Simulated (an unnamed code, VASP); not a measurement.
# Zr2CO2 (Zr2CO2 MXene, 4 layers) in two plane-wave programs

Wanted: the spread between two codes on one cell, functional and k mesh. The cell is taken from a series of runs on this material, whose earlier steps may have relaxed, scaled, displaced or heated it; both programs get it as it stands.

Calculated with the unnamed code; plane waves, with VASP 6.6.1 beside it; PBE with D4.

## (1) The structure

The cell holds 80 atoms: 16 C, 32 Zr and 32 O. Its edges and angles: a = 6.752 Å, b = 6.752 Å, c = 40.780 Å, α = 90.0°, β = 90.0°, γ = 120.0°. It derives from Zr2CO2 (Zr2CO2 MXene). As first built, before any earlier steps moved the atoms or strained the cell (in the runner's words): 4 layers of Zr2CO2 MXene (a = 3.31 A), 2 x 2 cells, biaxial strain +2 %, every second layer slid by 0.667 of a1 + 2 a2; facing atoms 2.84, 2.72, 2.82 A apart;. Vacuum lies along c.

## (2) VASP: single point, PBE with D4

With cell and atoms fixed, the geometry can't cause a difference; cores, projectors, grids and the points listed under the comparison can.

Lines of VASP's logs that name or quote its potential files are left out.

INCAR

```
SYSTEM = Zr2CO2
PREC = Accurate
ENCUT = 520
EDIFF = 1E-06
NELM = 120
ISMEAR = -1
SIGMA = 0.05
LREAL = Auto
ALGO = Normal
GGA = PE
IVDW = 13
NBANDS = 376
LASPH = .TRUE.
LORBIT = 11
LWAVE = .FALSE.
LCHARG = .FALSE.
ISIF = 2
GGA_COMPAT = .FALSE.
EFERMI = MIDGAP
KPAR = 4
```

POSCAR

```
Zr2CO2
1.0
    6.7524000000      0.0000000000      0.0000000000
   -3.3762000000      5.8477500000      0.0000000000
    0.0000000000      0.0000000000     40.7800000000
C Zr O
16 32 32
Direct
    0.0002500000      0.0001900000      0.2270900000
    0.0001200000      0.5003300000      0.2271000000
    0.5002700000      0.0004400000      0.2270900000
    0.5001100000      0.5003400000      0.2271000000
    0.3336100000      0.6670000000      0.4054000000
    0.3337900000      0.1670300000      0.4054100000
    0.8337300000      0.6671800000      0.4054100000
    0.8338600000      0.1670600000      0.4054100000
    0.0003000000      0.0000800000      0.5948500000
    0.0000600000      0.4999000000      0.5948500000
    0.5001400000      0.0001100000      0.5948400000
    0.5001800000      0.5001000000      0.5948400000
    0.3343000000      0.6673200000      0.7655000000
    0.3345000000      0.1674600000      0.7655100000
    0.8343500000      0.6673700000      0.7655000000
    0.8342500000      0.1671400000      0.7655000000
    0.1667200000      0.3337000000      0.2609700000
    0.3334200000      0.1670500000      0.1932000000
    0.1666500000      0.8337200000      0.2609700000
    0.3335200000      0.6669900000      0.1932200000
    0.6667300000      0.3336700000      0.2609800000
    0.8333300000      0.1670300000      0.1931800000
    0.6666300000      0.8336500000      0.2609800000
    0.8335900000      0.6671000000      0.1932100000
    0.5006200000      0.0004100000      0.4392400000
    0.6674300000      0.8336900000      0.3715500000
    0.5005900000      0.5003600000      0.4392400000
    0.6670900000      0.3335600000      0.3715600000
    0.0006500000      0.0003700000      0.4392300000
    0.1672400000      0.8335500000      0.3715600000
    0.0007000000      0.5004000000      0.4392200000
    0.1672100000      0.3336700000      0.3715600000
    0.1662300000      0.3330300000      0.6287000000
    0.3329000000      0.1664000000      0.5610200000
    0.1663300000      0.8332000000      0.6287100000
    0.3328700000      0.6663800000      0.5610100000
    0.6663700000      0.3330800000      0.6287100000
    0.8329000000      0.1665000000      0.5610200000
    0.6661900000      0.8329800000      0.6287000000
    0.8328800000      0.6663700000      0.5610000000
    0.5009200000      0.0008900000      0.7993900000
    0.6678000000      0.8343600000      0.7316300000
    0.5010300000      0.5008900000      0.7993900000
    0.6675200000      0.3341300000      0.7316100000
    0.0009000000      0.0009500000      0.7993900000
    0.1676300000      0.8341400000      0.7316300000
    0.0009900000      0.5009500000      0.7993900000
    0.1677400000      0.3342900000      0.7316200000
    0.3334200000      0.1670400000      0.2824400000
    0.1668500000      0.3337100000      0.1716700000
    0.3334900000      0.6670400000      0.2824300000
    0.1669000000      0.8336600000      0.1716800000
    0.8335300000      0.1669800000      0.2824200000
    0.6669100000      0.3336000000      0.1716700000
    0.8333700000      0.6669400000      0.2824400000
    0.6669000000      0.8336900000      0.1716700000
    0.6671200000      0.8337400000      0.4607000000
    0.5004800000      0.0004100000      0.3501400000
    0.6670800000      0.3336900000      0.4606900000
    0.5005000000      0.5003000000      0.3501500000
    0.1672000000      0.8337500000      0.4607100000
    0.0003500000      0.0003200000      0.3501300000
    0.1671600000      0.3337500000      0.4607100000
    0.0004700000      0.5003600000      0.3501400000
    0.3333800000      0.1666700000      0.6501300000
    0.1667000000      0.3333200000      0.5395300000
    0.3333700000      0.6666800000      0.6501200000
    0.1667200000      0.8333100000      0.5395400000
    0.8333300000      0.1665500000      0.6501400000
    0.6667500000      0.3333700000      0.5395200000
    0.8333600000      0.6666800000      0.6501200000
    0.6666800000      0.8333200000      0.5395500000
    0.6677200000      0.8341100000      0.8209400000
    0.5010400000      0.0007300000      0.7101600000
    0.6676800000      0.3340900000      0.8209300000
    0.5010100000      0.5006600000      0.7101700000
    0.1676200000      0.8339800000      0.8209300000
    0.0011100000      0.0007600000      0.7101700000
    0.1675900000      0.3340300000      0.8209100000
    0.0010300000      0.5007100000      0.7101700000
```

KPOINTS

```
Automatic mesh
0
Gamma
3 3 1
0 0 0
```

The projector-augmented-wave data sets are C, Zr_sv and O (PBE family, release 64).

The run is started by

```bash
> mpirun -np 8 vasp_std
```

Numbers of over 12 decimals in the logs are rounded to 6 here.

Output:

```text
[banner, memory and clock lines left out]
running    8 mpi-ranks, on    1 nodes
[...]
|                                                                             |
|           W    W    AA    RRRRR   N    N  II  N    N   GGGG   !!!           |
|           W    W   A  A   R    R  NN   N  II  NN   N  G    G  !!!           |
|           W    W  A    A  R    R  N N  N  II  N N  N  G       !!!           |
|           W WW W  AAAAAA  RRRRR   N  N N  II  N  N N  G  GGG   !            |
|           WW  WW  A    A  R   R   N   NN  II  N   NN  G    G                |
|           W    W  A    A  R    R  N    N  II  N    N   GGGG   !!!           |
|                                                                             |
|     For optimal performance we recommend to set                             |
|       NCORE = 2 up to number-of-cores-per-socket                            |
|     NCORE specifies how many cores store one orbital (NPAR=cpu/NCORE).      |
|     This setting can greatly improve the performance of VASP for DFT.       |
|     The default, NCORE=1 might be grossly inefficient on modern             |
|     multi-core architectures or massively parallel machines. Do your        |
|     Unfortunately you need to use the default for GW and RPA                |
|     calculations (for HF NCORE is supported but not extensively tested      |
|     yet).                                                                   |
|                                                                             |

 LDA part: xc-table for (Slater+PW92), standard interpolation
 POSCAR, INCAR and KPOINTS ok, starting setup
[...]
entering main loop
       N       E                     dE             d eps       ncg     rms          rms(c)
DAV:   1     0.728112082445E+04    0.72811E+04   -0.33653E+05  3840   0.163E+03
DAV:   2    -0.484637651314E+02   -0.73296E+04   -0.70986E+04  4424   0.482E+02
DAV:   3    -0.830809221118E+03   -0.78235E+03   -0.77469E+03  4896   0.142E+02
DAV:   4    -0.906630428855E+03   -0.75821E+02   -0.75734E+02  6264   0.369E+01
[...]
DAV:  26    -0.755585118343E+03   -0.38308E-05   -0.21034E-07  2504   0.480E-04    0.188E-04
DAV:  27    -0.755585119822E+03   -0.14789E-05   -0.56637E-08  2440   0.314E-04    0.119E-04
DAV:  28    -0.755585120684E+03   -0.86207E-06   -0.50516E-08  2424   0.235E-04
   1 F= -.76972924E+03 E0= -.76972922E+03  d E =-.435041E-04
```

From OUTCAR (step 2):

```text
  FREE ENERGIE OF THE ION-ELECTRON SYSTEM (eV)
  ---------------------------------------------------
  free  energy   TOTEN  =      -769.7292371196 eV

  energy  without entropy=     -769.7291936155  energy(sigma->0) =     -769.72921537
```

## (3) the unnamed code: single point, PBE with D4

The unnamed code runs on its default PAW (the set named soft_2) files.

The same cell, functional, mesh and smearing now go to the unnamed code, which takes its cutoff from its data sets.

input.yaml

```yaml
crystal:
  lattice:
    - [6.7524, 0.0, 0.0]
    - [-3.3762, 5.84775, 0.0]
    - [0.0, 0.0, 40.78]
  atoms:
    - { symbol: C, position: [0.00025, 0.00019, 0.22709] }
    - { symbol: Zr, position: [0.16672, 0.3337, 0.26097] }
    - { symbol: Zr, position: [0.33342, 0.16705, 0.1932] }
    - { symbol: O, position: [0.33342, 0.16704, 0.28244] }
    - { symbol: O, position: [0.16685, 0.33371, 0.17167] }
    - { symbol: C, position: [0.00012, 0.50033, 0.2271] }
    - { symbol: Zr, position: [0.16665, 0.83372, 0.26097] }
    - { symbol: Zr, position: [0.33352, 0.66699, 0.19322] }
    - { symbol: O, position: [0.33349, 0.66704, 0.28243] }
    - { symbol: O, position: [0.1669, 0.83366, 0.17168] }
    - { symbol: C, position: [0.50027, 0.00044, 0.22709] }
    - { symbol: Zr, position: [0.66673, 0.33367, 0.26098] }
    - { symbol: Zr, position: [0.83333, 0.16703, 0.19318] }
    - { symbol: O, position: [0.83353, 0.16698, 0.28242] }
    - { symbol: O, position: [0.66691, 0.3336, 0.17167] }
    - { symbol: C, position: [0.50011, 0.50034, 0.2271] }
    - { symbol: Zr, position: [0.66663, 0.83365, 0.26098] }
    - { symbol: Zr, position: [0.83359, 0.6671, 0.19321] }
    - { symbol: O, position: [0.83337, 0.66694, 0.28244] }
    - { symbol: O, position: [0.6669, 0.83369, 0.17167] }
    - { symbol: C, position: [0.33361, 0.667, 0.4054] }
    - { symbol: Zr, position: [0.50062, 0.00041, 0.43924] }
    - { symbol: Zr, position: [0.66743, 0.83369, 0.37155] }
    - { symbol: O, position: [0.66712, 0.83374, 0.4607] }
    - { symbol: O, position: [0.50048, 0.00041, 0.35014] }
    - { symbol: C, position: [0.33379, 0.16703, 0.40541] }
    - { symbol: Zr, position: [0.50059, 0.50036, 0.43924] }
    - { symbol: Zr, position: [0.66709, 0.33356, 0.37156] }
    - { symbol: O, position: [0.66708, 0.33369, 0.46069] }
    - { symbol: O, position: [0.5005, 0.5003, 0.35015] }
    - { symbol: C, position: [0.83373, 0.66718, 0.40541] }
    - { symbol: Zr, position: [0.00065, 0.00037, 0.43923] }
    - { symbol: Zr, position: [0.16724, 0.83355, 0.37156] }
    - { symbol: O, position: [0.1672, 0.83375, 0.46071] }
    - { symbol: O, position: [0.00035, 0.00032, 0.35013] }
    - { symbol: C, position: [0.83386, 0.16706, 0.40541] }
    - { symbol: Zr, position: [0.0007, 0.5004, 0.43922] }
    - { symbol: Zr, position: [0.16721, 0.33367, 0.37156] }
    - { symbol: O, position: [0.16716, 0.33375, 0.46071] }
    - { symbol: O, position: [0.00047, 0.50036, 0.35014] }
    - { symbol: C, position: [0.0003, 8.0e-05, 0.59485] }
    - { symbol: Zr, position: [0.16623, 0.33303, 0.6287] }
    - { symbol: Zr, position: [0.3329, 0.1664, 0.56102] }
    - { symbol: O, position: [0.33338, 0.16667, 0.65013] }
    - { symbol: O, position: [0.1667, 0.33332, 0.53953] }
    - { symbol: C, position: [6.0e-05, 0.4999, 0.59485] }
    - { symbol: Zr, position: [0.16633, 0.8332, 0.62871] }
    - { symbol: Zr, position: [0.33287, 0.66638, 0.56101] }
    - { symbol: O, position: [0.33337, 0.66668, 0.65012] }
    - { symbol: O, position: [0.16672, 0.83331, 0.53954] }
    - { symbol: C, position: [0.50014, 0.00011, 0.59484] }
    - { symbol: Zr, position: [0.66637, 0.33308, 0.62871] }
    - { symbol: Zr, position: [0.8329, 0.1665, 0.56102] }
    - { symbol: O, position: [0.83333, 0.16655, 0.65014] }
    - { symbol: O, position: [0.66675, 0.33337, 0.53952] }
    - { symbol: C, position: [0.50018, 0.5001, 0.59484] }
    - { symbol: Zr, position: [0.66619, 0.83298, 0.6287] }
    - { symbol: Zr, position: [0.83288, 0.66637, 0.561] }
    - { symbol: O, position: [0.83336, 0.66668, 0.65012] }
    - { symbol: O, position: [0.66668, 0.83332, 0.53955] }
    - { symbol: C, position: [0.3343, 0.66732, 0.7655] }
    - { symbol: Zr, position: [0.50092, 0.00089, 0.79939] }
    - { symbol: Zr, position: [0.6678, 0.83436, 0.73163] }
    - { symbol: O, position: [0.66772, 0.83411, 0.82094] }
    - { symbol: O, position: [0.50104, 0.00073, 0.71016] }
    - { symbol: C, position: [0.3345, 0.16746, 0.76551] }
    - { symbol: Zr, position: [0.50103, 0.50089, 0.79939] }
    - { symbol: Zr, position: [0.66752, 0.33413, 0.73161] }
    - { symbol: O, position: [0.66768, 0.33409, 0.82093] }
    - { symbol: O, position: [0.50101, 0.50066, 0.71017] }
    - { symbol: C, position: [0.83435, 0.66737, 0.7655] }
    - { symbol: Zr, position: [0.0009, 0.00095, 0.79939] }
    - { symbol: Zr, position: [0.16763, 0.83414, 0.73163] }
    - { symbol: O, position: [0.16762, 0.83398, 0.82093] }
    - { symbol: O, position: [0.00111, 0.00076, 0.71017] }
    - { symbol: C, position: [0.83425, 0.16714, 0.7655] }
    - { symbol: Zr, position: [0.00099, 0.50095, 0.79939] }
    - { symbol: Zr, position: [0.16774, 0.33429, 0.73162] }
    - { symbol: O, position: [0.16759, 0.33403, 0.82091] }
    - { symbol: O, position: [0.00103, 0.50071, 0.71017] }
kpoints:
  mp_grid: { grid: [3, 3, 1] }
hamiltonian:
  xc: pbe
  dispersion: d4
scf:
  occupations: { method: fermi_dirac, width: 0.05 }
output:
  forces: true
  eigenvalues: true
```

The run is started by

```bash
> dft run input.yaml --threads 4 --pin off --max-ram 15872MiB --backend cpu --events-out ev --progress --plain --runs-dir out
```

Output:

```text
Engine: dft, aarch64-unknown-linux-gnu
Pseudopotentials: kind: paw
Pseudopotential: C, paw, valence charge 4, recommended cutoff 420 eV (normal), C.paw
Pseudopotential: Zr, paw, valence charge 12, recommended cutoff 420 eV (normal), Zr.paw
Pseudopotential: O, paw, valence charge 6, recommended cutoff 420 eV (normal), O.paw
Functional definition: PBE
  parameter kappa = 0.804
  parameter beta = 0.066725
  exchange = pbe_x(kappa = kappa, mu = beta*pi^2/3)
  correlation = pbe_c(beta = beta)
Crystal: 80 atoms, lattice volume = 1610.253 Å³
Basis set: ecut = 420 eV, 31517 PW (Γ), exchange–correlation on 96×96×576 points (8 copies of the dense FFT grid, shifted against one another)
Bands: 400, of which v1, the nominal top of the filled ones, is band 320 counted from 1 (319 counted from 0)
Symmetry: 1 space group operations
Space group: P1 (ITA 1), of the structure as read, at distance tolerance 1.2e-4 Å
k-points: 5 of 9 (time reversal used)
Non-local potential: C, projectors of the file, l = 0: 2, l = 1: 2, l = 2: 1
Non-local potential: Zr, projectors of the file, l = 0: 3, l = 1: 2, l = 2: 2, l = 3: 2
Non-local potential: O, projectors of the file, l = 0: 2, l = 1: 2, l = 2: 1
PAW form: soft (Blöchl's): semilocal exchange-correlation on the pseudo side does not see the compensation charge
PAW one-centre angular grid: C, 110 points (default); XC on 64 Gauss nodes
PAW one-centre angular grid: Zr, 590 points (default); XC on 64 Gauss nodes
PAW one-centre angular grid: O, 110 points (default); XC on 64 Gauss nodes
Initial density: superposition of atomic densities (neutral atoms: chi_scale 0, normalization atom), corrected by the library's trained network
Initial wavefunctions: pseudopotential atomic-orbital guess
Functional: x = pbe(κ = 0.804, μ = 0.219515), c = pbe(β = 0.066725)
SCF iter   1: F=—  HF=-156166.367761 eV  |F-HF|=—  |Δ(HF+E_count)|=         —  Δρ=4.97e-3  dr2=6.00e-1  ethr=1.77e-3  ⟨swp⟩=5.2  Hψ=7546  notcnv=0  defer=128
preconditioner: auto → Resta (q_TF=auto, 2.339 Å⁻¹)  ε∞=4.8  [insulator: Δε(μ)=1.123 eV  Ē_g=9.295 eV  σ=0.050 eV  W_gap=1.00  n_scr=384 (ndim 8)  ℏωp=18.1 eV  f_vac=0.321  D(μ)=0.00/eV (n_scr^D=0)  ε∞_Penn≈4.8  vacuum switching on, ρ_ref=6.3e-3 e/Å³]
SCF iter   2: F=—  HF=-156166.287616 eV  |F-HF|=—  |Δ(HF+E_count)|=   8.01e-2  Δρ=2.09e-3  dr2=5.38e-2  ethr=9.37e-5  ⟨swp⟩=2.0  Hψ=3226  notcnv=0  defer=260
SCF iter   3: F=—  HF=-156166.283316 eV  |F-HF|=—  |Δ(HF+E_count)|=   4.30e-3  Δρ=1.06e-3  dr2=1.78e-2  ethr=8.41e-6  ⟨swp⟩=2.0  Hψ=2526  notcnv=0  defer=130
automatic band count: iteration 3 solves 374 bands in place of 400: the levels show a gap, and the empty bands left out lie too high to hold charge; the band table lists the bands solved (type scf.n_extra_bands for more)
SCF iter   4: F=—  HF=-156166.284196 eV  |F-HF|=—  |Δ(HF+E_count)|=   8.80e-4  Δρ=3.98e-4  dr2=3.73e-3  ethr=2.79e-6  ⟨swp⟩=2.2  Hψ=2550  notcnv=0  defer=130
SCF iter   5: F=—  HF=-156166.283805 eV  |F-HF|=—  |Δ(HF+E_count)|=   3.91e-4  Δρ=1.41e-4  dr2=3.31e-4  ethr=5.83e-7  ⟨swp⟩=2.2  Hψ=2687  notcnv=0  defer=130
SCF iter   6: F=—  HF=-156166.283890 eV  |F-HF|=—  |Δ(HF+E_count)|=   8.51e-5  Δρ=8.46e-5  dr2=1.62e-4  ethr=5.17e-8  ⟨swp⟩=2.2  Hψ=2667  notcnv=0  defer=130
SCF iter   7: F=—  HF=-156166.283876 eV  |F-HF|=—  |Δ(HF+E_count)|=   1.38e-5  Δρ=3.20e-5  dr2=2.32e-5  ethr=2.53e-8  ⟨swp⟩=2.0  Hψ=2660  notcnv=0  defer=130
SCF iter   8: F=—  HF=-156166.284283 eV  |F-HF|=—  |Δ(HF+E_count)|=   4.06e-4  Δρ=9.47e-6  dr2=1.57e-6  ethr=3.62e-9  ⟨swp⟩=2.2  Hψ=2792  notcnv=0  defer=133
SCF iter   9: F=—  HF=-156166.284284 eV  |F-HF|=—  |Δ(HF+E_count)|=   9.76e-7  Δρ=6.27e-6  dr2=7.42e-7  ethr=2.45e-10  ⟨swp⟩=3.0  Hψ=2964  notcnv=0  defer=133
SCF iter  10: F=-156166.284283 eV  HF=-156166.284283 eV  |F-HF|=3.14e-8  |Δ(HF+E_count)|=   9.59e-8  Δρ=1.76e-6  dr2=5.59e-8  ethr=1.56e-11  ⟨swp⟩=11.6  Hψ=8807  notcnv=0
SCF 1 converged in 10 iterations: F = -156166.284283 eV  dr2 = 5.59e-8
  greatest PAW one-centre occupation: 0.995 electrons in one spin orbital (limit 2), on the Zr atom at site 56 (counted from 0), in its partial waves of l = 0
SCF converged after 10 iterations
Free energy (F): -156166.284283 eV
Harris-Foulkes:  -156166.284283 eV  (|F-HF|=3.14e-8)
Internal energy: -156166.284241 eV  (E = F + TS)
E sigma→0 (E₀):  -156166.284262 eV
Entropy (-TS):   -0.000043 eV (-0.001 meV/atom)
Fermi energy:    6.716535 eV
--- Per-component energies (eV) ---
  E_band       = -6750.198590
  E_kinetic    = 17656.011548
  E_local      = -564865.356112  (includes V_loc(G=0)·N_el)
  E_nonlocal   = 4405.759278
  E_hartree    = 274961.647986
  E_xc         = -8336.322376
  E_vxc        = -10116.340525  (∫ρ·V_xc dr)
  E_paw        = -101122.794104  (= ΣΔE_a)
  E_vpaw       = -3753.660924  (= ΣTr[D̂ρ^β])
  E_aug_tail   = 0.078564  (compensation charges beyond the density's cutoff)
[...]
k-point 2: bands = [... 316 lower, 5.4823, 5.4889, 5.4893, 5.5393, 7.3817, 7.4167, 7.4442, 7.4689, ... 50 higher]
  k-point 4: bands = [... 316 lower, 5.4824, 5.4888, 5.4894, 5.5394, 7.3810, 7.4169, 7.4441, 7.4683, ... 50 higher]
```

Elapsed: 3.1 min, on 4 threads of Arm Neoverse V1, shared host; peak memory 10 GiB.

## (4) Side by side

Known differences besides the potentials themselves: the cutoff is 420 eV in the unnamed code and 520 eV in VASP (PREC = Accurate, projectors in real space). Total energies have different zeros and are not compared.

Compared:

```
              quantity  unnamed  VASP  difference
gap on the k mesh (eV)   1.060  1.058      +0.002
```

Forces on 10 of the 80 atoms, those with the largest forces and the largest differences (eV/Å; atoms numbered as in POSCAR):

| atom | unnamed code x, y, z | VASP x, y, z |
| --- | --- | --- |
| O65 | -0.002, -0.003, -0.090 | -0.002, -0.002, -0.074 |
| O66 | -0.006, -0.002, 0.002 | -0.006, -0.001, -0.020 |
| O67 | -0.002, -0.003, -0.090 | -0.002, -0.003, -0.074 |
| O68 | -0.007, -0.005, -0.002 | -0.007, -0.004, -0.024 |
| O69 | -0.004, 0.001, -0.095 | -0.004, 0.001, -0.080 |
| O72 | -0.004, -0.003, -0.004 | -0.003, -0.003, -0.026 |
| O74 | -0.004, 0.000, 0.110 | -0.005, 0.000, 0.093 |
| O76 | -0.003, 0.003, 0.106 | -0.005, 0.003, 0.089 |
| O78 | -0.003, 0.000, 0.108 | -0.004, 0.000, 0.091 |
| O80 | -0.002, 0.001, 0.108 | -0.004, 0.001, 0.091 |

The forces differ by 7.2 meV/Å r.m.s., which is 31.2 % of the r.m.s. force of 0.023 eV/Å (both taken over all components). A gap on the mesh is an upper bound, since the band edges may lie between its points. Where the cell holds vacuum, a pressure given here is an average over it and none of the material.

## (5) Outcome

- difference in gap on the k mesh (single point, PBE with D4): 0.0015 eV
- r.m.s. force difference (single point, PBE with D4): 7.2 meV/Å

**Reading.** The r.m.s. force difference is 7.2 meV/Å (single point, PBE with D4), within the 12 meV/Å picked in this series as the mark of a large difference. How closely two codes agree says nothing of how well the functional describes the real material.

[Lines on the potential files, build, host, timing and source positions are cut from VASP's logs without a mark.]

[Logs are printed without paths, hosts, clocks, repeated set-up lines and the standing remarks that a program may print on its own settings, such as how far it seeks lower states.]

[Hosts, paths, dates, database ids (printed as entryN), source tags and the programs' standing remarks are cut or masked in the printed files.]

[VASP runs that did not converge can be left out without a line of their own.]
